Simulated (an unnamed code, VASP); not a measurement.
**Cross-check of InAs (buckled honeycomb sheet of InAs) between VASP and the unnamed code**

Wanted: the spread between two codes on one cell, functional and k mesh. Of the first pair: The structure shown is the start of the unnamed-code relaxation below; VASP solves that cell, so the two are compared at the walk's first step.

Program: the unnamed code. Level of theory: plane waves, with VASP 6.6.1 beside it; PBE. Results are calculated unless marked as measured.

### 1. The starting structure

The cell holds 2 atoms: 1 In and 1 As. Cell: a = 4.400 Å, b = 4.400 Å, c = 13.600 Å, α = 90.0°, β = 90.0°, γ = 120.0°. As first built, before any earlier steps moved the atoms or strained the cell (in the runner's words): own sheet built from covalent radii; start for a relaxation. Vacuum lies along c.

As a file:

```cif
data_structure
_symmetry_space_group_name_H-M 'P 1'
_symmetry_Int_Tables_number 1
_cell_length_a 4.3996
_cell_length_b 4.3996
_cell_length_c 13.6000
_cell_angle_alpha 90.000
_cell_angle_beta 90.000
_cell_angle_gamma 120.000
_cell_volume 227.98
loop_
_atom_site_label
_atom_site_type_symbol
_atom_site_fract_x
_atom_site_fract_y
_atom_site_fract_z
_atom_site_occupancy
In1 In 0.33333 0.66667 0.52206 1
As2 As 0.66667 0.33333 0.47794 1
```

### 2. The unnamed code: relaxation, PBE

The unnamed code runs on its default PAW (the set named soft_2) files.

The two programs are compared at the cell with which this relaxation starts, whose forces are those of its first step.

The input, input.yaml:

```yaml
crystal:
  lattice:
    - [4.39958, 0.0, 0.0]
    - [-2.19979, 3.810148, 0.0]
    - [0.0, 0.0, 13.6]
  atoms:
    - { symbol: In, position: [0.33333333, 0.66666667, 0.52205882] }
    - { symbol: As, position: [0.66666667, 0.33333333, 0.47794118] }
kpoints:
  mp_grid: { grid: [5, 5, 1] }
scf:
  occupations: { method: fermi_dirac, width: 0.05 }
  max_iter: 100
hamiltonian:
  xc: pbe
relax:
  adjacent_minimum: "off"
  f_tol: 0.05
  max_steps: 40
  cell: { fix: [c, alpha, beta] }
```

Launch:

```bash
> dft run input.yaml --threads 4 --pin off --max-ram 10240MiB --backend cpu --events-out ev --progress --plain --runs-dir out
```

Numbers of over 12 decimals in the logs are rounded to 6 here.

What it wrote:

```text
Engine: dft, aarch64-unknown-linux-gnu
Pseudopotentials: kind: paw
Pseudopotential: In, paw, valence charge 13, recommended cutoff 420 eV (normal), In.paw
Pseudopotential: As, paw, valence charge 15, recommended cutoff 420 eV (normal), As.paw
Functional definition: PBE
  parameter kappa = 0.804
  parameter beta = 0.066725
  exchange = pbe_x(kappa = kappa, mu = beta*pi^2/3)
  correlation = pbe_c(beta = beta)
Crystal: 2 atoms, lattice volume = 227.977 Å³
Basis set: ecut = 420 eV, 4491 PW (Γ), exchange–correlation on 60×60×192 points (8 copies of the dense FFT grid, shifted against one another)
Bands: 18, of which v1, the nominal top of the filled ones, is band 14 counted from 1 (13 counted from 0)
Symmetry: 6 space group operations
Space group: P3m1 (ITA 156), of the structure as read, at distance tolerance 6.1e-5 Å
k-points: 5 of 25 (time reversal used)
Non-local potential: In, projectors of the file, l = 0: 2, l = 1: 2, l = 2: 2, l = 3: 2
Non-local potential: As, projectors of the file, l = 0: 2, l = 1: 2, l = 2: 3, l = 3: 1
PAW form: soft (Blöchl's): semilocal exchange-correlation on the pseudo side does not see the compensation charge
PAW one-centre angular grid: In, 590 points (default); XC on 64 Gauss nodes
PAW one-centre angular grid: As, 590 points (default); XC on 64 Gauss nodes
Initial density: superposition of atomic densities (neutral atoms: chi_scale 0, normalization atom), corrected by the library's trained network
Initial wavefunctions: pseudopotential atomic-orbital guess
Functional: x = pbe(κ = 0.804, μ = 0.219515), c = pbe(β = 0.066725)
SCF iter   1: F=—  HF=-10453.627936 eV  |F-HF|=—  |Δ(HF+E_count)|=         —  Δρ=1.65e-3  dr2=9.44e-3  ethr=1.77e-3  ⟨swp⟩=6.4  Hψ=500  notcnv=0
preconditioner: auto → Resta (q_TF=auto, 1.924 Å⁻¹)  ε∞=1.6  [insulator: Δε(μ)=0.621 eV  Ē_g=13.652 eV  σ=0.050 eV  W_gap=0.99  n_scr=38 (ndim 8)  ℏωp=10.4 eV  f_vac=0.674  D(μ)=0.02/eV (n_scr^D=0)  ε∞_Penn≈1.6  vacuum switching on, ρ_ref=1.4e-2 e/Å³]
SCF iter   2: F=—  HF=-10453.629833 eV  |F-HF|=—  |Δ(HF+E_count)|=   1.90e-3  Δρ=7.05e-4  dr2=1.49e-3  ethr=3.37e-5  ⟨swp⟩=3.0  Hψ=199  notcnv=0
SCF iter   3: F=—  HF=-10453.631483 eV  |F-HF|=—  |Δ(HF+E_count)|=   1.65e-3  Δρ=2.30e-4  dr2=2.31e-4  ethr=5.31e-6  ⟨swp⟩=3.6  Hψ=207  notcnv=0
SCF iter   4: F=—  HF=-10453.631680 eV  |F-HF|=—  |Δ(HF+E_count)|=   1.96e-4  Δρ=7.70e-5  dr2=3.26e-5  ethr=8.26e-7  ⟨swp⟩=2.4  Hψ=154  notcnv=0
SCF iter   5: F=—  HF=-10453.631748 eV  |F-HF|=—  |Δ(HF+E_count)|=   6.79e-5  Δρ=4.14e-5  dr2=1.28e-5  ethr=1.16e-7  ⟨swp⟩=2.0  Hψ=148  notcnv=0
SCF iter   6: F=—  HF=-10453.631747 eV  |F-HF|=—  |Δ(HF+E_count)|=   7.72e-7  Δρ=1.14e-5  dr2=3.84e-7  ethr=4.56e-8  ⟨swp⟩=2.4  Hψ=117  notcnv=0
SCF iter   7: F=-10453.631748 eV  HF=-10453.631748 eV  |F-HF|=3.18e-8  |Δ(HF+E_count)|=   8.82e-7  Δρ=3.52e-6  dr2=2.82e-8  ethr=3.57e-10  ⟨swp⟩=5.0  Hψ=314  notcnv=0
SCF 1 converged in 7 iterations: F = -10453.631748 eV  dr2 = 2.82e-8
  greatest PAW one-centre occupation: 0.999 electrons in one spin orbital (limit 2), on the As atom at site 1 (counted from 0), in its partial waves of l = 2
relax step   1: F+E_penalty+E_count = -10453.63174777 eV  Δ(F+E_penalty+E_count) = +0.000e0 eV  max|allowed force component| = 1.126e-1 eV/Å  Δτ_max = 0.0000 Å  P = -0.152 GPa  Ω = 227.977 Å³  fix = [c, alpha, beta]  reactions: c +0.045 GPa  (7 SCF iters, dr2 threshold 1.00e-7 eV, accepted)
[...]
relax step   2: F+E_penalty+E_count = -10453.63802007 eV  Δ(F+E_penalty+E_count) = -6.272e-3 eV  max|allowed force component| = 8.424e-2 eV/Å  Δτ_max = 0.0516 Å  P = -0.065 GPa  Ω = 223.832 Å³  energy of the carried Pulay correction = +2.066e-4 eV  fix = [c, alpha, beta]  reactions: c -0.046 GPa  (6 SCF iters, dr2 threshold 2.00e-7 eV, accepted)
[...]
relax step   3: F+E_penalty+E_count = -10453.63933862 eV  Δ(F+E_penalty+E_count) = -1.319e-3 eV  max|allowed force component| = 1.041e-3 eV/Å  Δτ_max = 0.0168 Å  P = -0.012 GPa  Ω = 224.012 Å³  energy of the carried Pulay correction = +1.975e-4 eV  fix = [c, alpha, beta]  reactions: c -0.003 GPa  (5 SCF iters, dr2 threshold 2.00e-7 eV, accepted)
[...]
relax step   4: F+E_penalty+E_count = -10453.63910984 eV  Δ(F+E_penalty+E_count) = +2.288e-4 eV  max|allowed force component| = 9.697e-4 eV/Å  Δτ_max = 0.0000 Å  P = -0.012 GPa  Ω = 224.012 Å³  fix = [c, alpha, beta]  reactions: c -0.003 GPa  stress off target by 1.70e-2 GPa on what of the cell is left free  SCF on the basis re-selected at this cell (its energy is not comparable with the rows above)  (6 SCF iters)
basis re-selected at this cell: Δ(F+E_penalty+E_count) = +2.288e-4 eV, ΔP = +0.000 GPa vs the last step (what re-selecting the basis moved, of the pressure what is left beyond the Pulay correction that the steps carried, after the strain that the cell walked since its last selection, with what the two solves' SCF thresholds leave and, on support functions, any second-order correction that the steps lacked; it is no m [...]
SCF converged after 6 iterations
Free energy (F): -10453.639110 eV
Harris-Foulkes:  -10453.639110 eV  (|F-HF|=3.64e-12)
Internal energy: -10453.639069 eV  (E = F + TS)
E sigma→0 (E₀):  -10453.639090 eV
Entropy (-TS):   -0.000040 eV (-0.020 meV/atom)
Fermi energy:    -1.531026 eV
--- Per-component energies (eV) ---
  E_band       = -569.016865
  E_kinetic    = 343.877507
  E_local      = -10085.543195  (includes V_loc(G=0)·N_el)
  E_nonlocal   = -303.906089
  E_hartree    = 4861.620291
  E_xc         = -293.260836
  E_vxc        = -176.666610  (∫ρ·V_xc dr)
  E_paw        = -5989.268051  (= ΣΔE_a)
  E_vpaw       = -70.019119  (= ΣTr[D̂ρ^β])
  E_aug_tail   = 0.000035  (compensation charges beyond the density's cutoff)
  E_ewald      = 1012.841269
  E_smearing   = -0.000040  (= −TS)
  E_closure    = -0.000000  (closes the sum)
  Σ components = -10453.639110   (vs F -10453.639110, Δ=0.00e0)
--- Forces (eV/Å), atoms counted from 1 ---
  atom   1  In     0.00000000    -0.00000000     0.00096957
  atom   2  As     0.00000000     0.00000000    -0.00096992
  max |Σ_I F_I| component: 3.51e-7 eV/Å
--- Stress (GPa, compression-positive) ---
       -0.016970       0.000000       0.000000
        0.000000      -0.016970      -0.000000
        0.000000      -0.000000      -0.002992
  P = ⅓ Tr σ = -0.0123 GPa (-0.123 kbar)
--- Relaxed structure (3 steps of the walk, 3 accepted, 1 SCFs on fresh bases) ---
  F+E_penalty+E_count = -10453.63910984 eV   max|allowed force component| = 9.697e-4 eV/Å   (the final SCF, on the basis selected at the relaxed cell)
  cell:  # Å, volume = 224.0117 Å³
    - [4.361145, 0, 0]
    - [-2.180573, 3.776863, 0]
    - [0, 0, 13.6]
  atoms:
    - { symbol: In, position: [0.333333, 0.666667, 0.524622] }
    - { symbol: As, position: [0.666667, 0.333333, 0.475378] }
```

Elapsed: 2 s, on 4 threads of Arm Neoverse V2, shared host; peak memory 0.45 GiB.

### 3. VASP: single point, PBE, start cell, pair 1

The same cell, functional, mesh and smearing now go to VASP, with its own data sets.

Lines of VASP's logs that name or quote its potential files are left out.

The input, INCAR:

```
SYSTEM = InAs
PREC = Accurate
ENCUT = 400
EDIFF = 1E-06
NELM = 120
ISMEAR = -1
SIGMA = 0.05
LREAL = .FALSE.
ALGO = Normal
GGA = PE
NBANDS = 15
LORBIT = 11
LWAVE = .FALSE.
LCHARG = .FALSE.
ISIF = 2
LASPH = .TRUE.
GGA_COMPAT = .FALSE.
EFERMI = MIDGAP
```

The input, POSCAR:

```
InAs
1.0
    4.3995800000      0.0000000000      0.0000000000
   -2.1997900000      3.8101480000      0.0000000000
    0.0000000000      0.0000000000     13.6000000000
In As
1 1
Direct
    0.3333333771      0.6666667542      0.5220588235
    0.6666667104      0.3333334209      0.4779411765
```

The input, KPOINTS:

```
Automatic mesh
0
Gamma
5 5 1
0 0 0
```

PAW data sets: In_d and As (PBE family, release 64).

Launch:

```bash
> mpirun -np 1 vasp_std
```

What it wrote:

```text
[banner, memory and clock lines left out]
running    1 mpi-ranks, on    1 nodes
 distrk:  each k-point on    1 cores,    1 groups
 distr:  one band on    1 cores,    1 groups

 POSCAR found type information on POSCAR InAs
 POSCAR found :  2 types and       2 ions
 LDA part: xc-table for (Slater+PW92), standard interpolation
 POSCAR, INCAR and KPOINTS ok, starting setup
 FFT: planning ... GRIDC
 FFT: planning ... GRID_SOFT
 FFT: planning ... GRID
 WAVECAR not read
 entering main loop
       N       E                     dE             d eps       ncg     rms          rms(c)
DAV:   1     0.104627064877E+03    0.10463E+03   -0.61887E+03   158   0.735E+02
DAV:   2     0.185659078736E+01   -0.10277E+03   -0.10101E+03   171   0.212E+02
DAV:   3    -0.704816192345E+01   -0.89048E+01   -0.88616E+01   192   0.758E+01
DAV:   4    -0.732023815268E+01   -0.27208E+00   -0.27182E+00   192   0.180E+01
DAV:   5    -0.733109959405E+01   -0.10861E-01   -0.10861E-01   226   0.267E+00    0.413E+00
DAV:   6    -0.692270984519E+01    0.40839E+00   -0.82034E-01   231   0.114E+01    0.225E+00
DAV:   7    -0.689038144099E+01    0.32328E-01   -0.23076E-01   185   0.306E+00    0.685E-01
DAV:   8    -0.688578282125E+01    0.45986E-02   -0.20135E-02   199   0.151E+00    0.289E-01
DAV:   9    -0.688409881115E+01    0.16840E-02   -0.36396E-03   199   0.429E-01    0.129E-01
DAV:  10    -0.688348411079E+01    0.61470E-03   -0.81312E-04   192   0.228E-01    0.756E-02
DAV:  11    -0.688283804593E+01    0.64606E-03   -0.68596E-04   206   0.172E-01    0.554E-02
DAV:  12    -0.688297880862E+01   -0.14076E-03   -0.36142E-05   157   0.372E-02    0.286E-02
DAV:  13    -0.688311056520E+01   -0.13176E-03   -0.21890E-04   178   0.475E-02    0.146E-02
DAV:  14    -0.688326339075E+01   -0.15283E-03   -0.36987E-05   192   0.336E-02    0.138E-02
DAV:  15    -0.688351348962E+01   -0.25010E-03   -0.22475E-05   185   0.219E-02    0.574E-03
DAV:  16    -0.688358115963E+01   -0.67670E-04   -0.33805E-06   161   0.901E-03    0.521E-03
DAV:  17    -0.688363705725E+01   -0.55898E-04   -0.43226E-06   154   0.820E-03    0.279E-03
DAV:  18    -0.688364821757E+01   -0.11160E-04   -0.89893E-07   168   0.429E-03    0.960E-04
DAV:  19    -0.688365261247E+01   -0.43949E-05   -0.34939E-07   145   0.238E-03    0.811E-04
DAV:  20    -0.688365343780E+01   -0.82533E-06   -0.54943E-08   159   0.106E-03
   1 F= -.68836534E+01 E0= -.68835166E+01  d E =-.273704E-03
```

OUTCAR, selected parts (step 3):

```text
ion  position               nearest neighbor table
   1  0.333  0.667  0.522-   2 2.61   2 2.61   2 2.61
   2  0.667  0.333  0.478-   1 2.61   1 2.61   1 2.61

  LATTYP: Found a hexagonal cell.
 ALAT       =     4.3995800000
 C/A-ratio  =     3.0912041604

 Subroutine GETGRP returns: Found  6 space group operations
 (whereof  6 operations were pure point group operations)

The static configuration has the point symmetry C_3v.

 Found      5 irreducible k-points:

   k-points           NKPTS =      5   k-points in BZ     NKDIM =      5   number of bands    NBANDS=     15

   dimension x,y,z NGX =    30 NGY =   30 NGZ =   90
   dimension x,y,z NGXF=    60 NGYF=   60 NGZF=  180

   ENCUT  =  400.0 eV  29.40 Ry    5.42 a.u.   7.17  7.17 22.18*2*pi/ulx,y,z

   NELECT =      18.0000    total number of electrons

 k-points in reciprocal lattice and weights: Automatic mesh
   0.00000000  0.00000000  0.00000000       0.040
   0.20000000  0.00000000  0.00000000       0.240
   0.40000000  0.00000000  0.00000000       0.240
   0.20000000  0.20000000  0.00000000       0.240
   0.40000000  0.20000000  0.00000000       0.240

 average (electrostatic) potential at core
       1-103.5998       2 -56.4095

 E-fermi :  -2.5617

 k-point     1 :       0.0000    0.0000    0.0000
  band No.  band energies     occupation
    ...
      5     -16.7621      2.00000
      6     -13.1424      2.00000
      7      -4.9518      2.00000
      8      -2.9415      1.99900
      9      -2.9415      1.99900
     10      -2.2930      0.00923
     11       0.5708      0.00000
     12       2.0227      0.00000
     13       2.0227      0.00000
     14       2.1420      0.00000
    ...

 k-point     2 :       0.2000    0.0000    0.0000
  band No.  band energies     occupation
    ...
      5     -16.7506      2.00000
      6     -12.8666      2.00000
      7      -5.8162      2.00000
      8      -3.9531      2.00000
      9      -3.4367      2.00000
     10      -0.7823      0.00000
     11       0.6407      0.00000
     12       1.8436      0.00000
     13       2.4611      0.00000
     14       2.9358      0.00000
    ...

 k-point     3 :       0.4000    0.0000    0.0000
  band No.  band energies     occupation
    ...
      5     -16.7276      2.00000
      6     -12.2783      2.00000
      7      -7.5310      2.00000
      8      -4.0392      2.00000
      9      -3.3723      2.00000
     10      -0.9472      0.00000
     11      -0.0325      0.00000
     12       2.6705      0.00000
     13       3.7182      0.00000
     14       4.1840      0.00000
    ...

  Total       -0.3494579     -0.3494579      0.0446005      0.0000000      0.0000000      0.0000000
  in kB       -2.4559157     -2.4559157      0.3134429      0.0000000      0.0000000      0.0000000
  external PRESSURE =      -1.5327962 kB  Pullay stress =       0.0000000 kB

  energy-cutoff  :      400.00
  volume of cell :      227.98
      direct lattice vectors                 reciprocal lattice vectors
     4.399580000  0.000000000  0.000000000     0.227294424  0.131228498  0.000000000
    -2.199790000  3.810148000  0.000000000     0.000000000  0.262456996  0.000000000
     0.000000000  0.000000000 13.600000000     0.000000000  0.000000000  0.073529412

 POSITION                                       TOTAL-FORCE (eV/Angst)
 -----------------------------------------------------------------------------------
     -0.00000      2.54010      7.10000         0.000000     -0.000000      0.115283
      2.19979      1.27005      6.50000        -0.000000      0.000000     -0.115283
 -----------------------------------------------------------------------------------
    total drift:                                0.000000     -0.000177      0.000467

  FREE ENERGIE OF THE ION-ELECTRON SYSTEM (eV)
  ---------------------------------------------------
  free  energy   TOTEN  =        -6.8836534378 eV

  energy  without entropy=       -6.8833797337  energy(sigma->0) =       -6.88351659

 total charge
# of ion       s       p       d       tot
------------------------------------------
    1        0.898   0.617   9.868  11.383
    2        1.242   1.490   0.016   2.748
--------------------------------------------------
tot          2.140   2.107   9.885  14.131

[... 2 further parts left out ...]
```

### 4. Side by side

Known differences besides the potentials themselves: the data sets hold 28 valence electrons in the unnamed code (on its default PAW (the set named soft_2) files) and 18 in VASP; the cutoff is 420 eV in the unnamed code and 400 eV in VASP. Total energies have different zeros and are not compared.

Forces (eV/Å; atoms numbered as in POSCAR):

| atom | unnamed code x, y, z | VASP x, y, z |
| --- | --- | --- |
| In1 | 0.000, 0.000, 0.113 | 0.000, 0.000, 0.115 |
| As2 | 0.000, 0.000, -0.113 | 0.000, 0.000, -0.115 |

The forces differ by 1.6 meV/Å r.m.s., which is 2.4 % of the r.m.s. force of 0.067 eV/Å (both taken over all components). Where the cell holds vacuum, a pressure given here is an average over it and none of the material.

### 5. The unnamed code: relaxation, PBE

This run makes the geometry at which the two programs are then compared.

The structure compared here is the end of the unnamed-code relaxation.

This is the run of step 2 again, met here at its other cell.

### 6. VASP: single point, PBE, cell relaxed in part, pair 2

The same cell, functional, mesh and smearing now go to VASP, with its own data sets.

INCAR: that of step 3 with these lines changed.

```diff
@@ -2,3 +2,3 @@
 PREC = Accurate
-ENCUT = 400
+ENCUT = 500
 EDIFF = 1E-06
```

The input, POSCAR:

```
InAs
1.0
    4.3611454963      0.0000000000      0.0000000000
   -2.1805727481      3.7768627894      0.0000000000
    0.0000000000      0.0000000000     13.6000000000
In As
1 1
Direct
    0.3333333333      0.6666666667      0.5246222255
    0.6666666666      0.3333333334      0.4753777745
```

KPOINTS is that of step 3.

Launch:

```bash
> mpirun -np 1 vasp_std
```

What it wrote:

```text
[... set-up lines as in an earlier step ...]
 entering main loop
       N       E                     dE             d eps       ncg     rms          rms(c)
DAV:   1     0.118008062073E+03    0.11801E+03   -0.69187E+03   150   0.886E+02
DAV:   2     0.290664454146E+01   -0.11510E+03   -0.11273E+03   178   0.220E+02
DAV:   3    -0.700890004719E+01   -0.99155E+01   -0.98591E+01   192   0.787E+01
DAV:   4    -0.733278994608E+01   -0.32389E+00   -0.32333E+00   178   0.189E+01
[...]
DAV:  19    -0.689084100027E+01   -0.25602E-05   -0.19738E-07   166   0.307E-03    0.105E-03
DAV:  20    -0.689084320650E+01   -0.22062E-05   -0.20763E-07   138   0.165E-03    0.274E-04
DAV:  21    -0.689084400579E+01   -0.79929E-06   -0.10642E-07   145   0.964E-04
   1 F= -.68908440E+01 E0= -.68908224E+01  d E =-.432340E-04
```

From OUTCAR (step 6):

```text
  Total       -0.0024309     -0.0024309     -0.0132088     -0.0000000      0.0000000     -0.0000000
  in kB       -0.0173865     -0.0173865     -0.0944717     -0.0000000      0.0000000     -0.0000000
  external PRESSURE =      -0.0430816 kB  Pullay stress =       0.0000000 kB

 POSITION                                       TOTAL-FORCE (eV/Angst)
 -----------------------------------------------------------------------------------
     -0.00000      2.51791      7.13486         0.000000     -0.000000      0.004158
      2.18057      1.25895      6.46514         0.000000      0.000000     -0.004158
 -----------------------------------------------------------------------------------
    total drift:                                0.000001     -0.000000     -0.000669

  FREE ENERGIE OF THE ION-ELECTRON SYSTEM (eV)
  ---------------------------------------------------
  free  energy   TOTEN  =        -6.8908440058 eV

  energy  without entropy=       -6.8908007718  energy(sigma->0) =       -6.89082239

[... 1 part as in an earlier step ...]

[... 2 further parts left out ...]
[key lines of the parts left out:]
E-fermi :  -2.3601
```

### 7. Comparison

What differs besides the data sets and the points named for the pairs above, as far as they apply: the data sets hold 28 valence electrons in the unnamed code (on its default PAW (the set named soft_2) files) and 18 in VASP; the cutoff is 420 eV in the unnamed code and 500 eV in VASP; the unnamed code's pressure holds a Pulay correction, VASP's none. Total energies have different zeros and are not compared.

Compared:

| quantity | unnamed code | VASP | difference |
| --- | --- | --- | --- |
| pressure (GPa) | -0.01 | 0.00 | -0.01 |
| gap on the k mesh (eV) | 0.790 | 0.783 | +0.007 |

The largest component of a force difference here is 3 meV/Å. A gap on the mesh is an upper bound, since the band edges may lie between its points. Where the cell holds vacuum, a pressure given here is an average over it and none of the material.

### 8. Summary of results

```
r.m.s. force difference (single point, PBE, start cell, pair 1)                   : 1.6 meV/Å
difference in gap on the k mesh (single point, PBE, cell relaxed in part, pair 2) : 0.0072 eV
```

The r.m.s. force difference is 1.6 meV/Å (single point, PBE, start cell, pair 1), within the 12 meV/Å picked in this series as the mark of a large difference. The data sets hold unlike numbers of valence electrons (28 in the unnamed code and 18 in VASP), so part of the differences may come from the potentials. How closely two codes agree says nothing of how well the functional describes the real material.

[Lines on the potential files, build, host, timing and source positions are cut from VASP's logs without a mark.]

[Logs are printed without paths, hosts, clocks, repeated set-up lines and the standing remarks that a program may print on its own settings, such as how far it seeks lower states.]

[Hosts, paths, dates, database ids (printed as entryN), source tags and the programs' standing remarks are cut or masked in the printed files.]

[VASP runs that did not converge can be left out without a line of their own.]
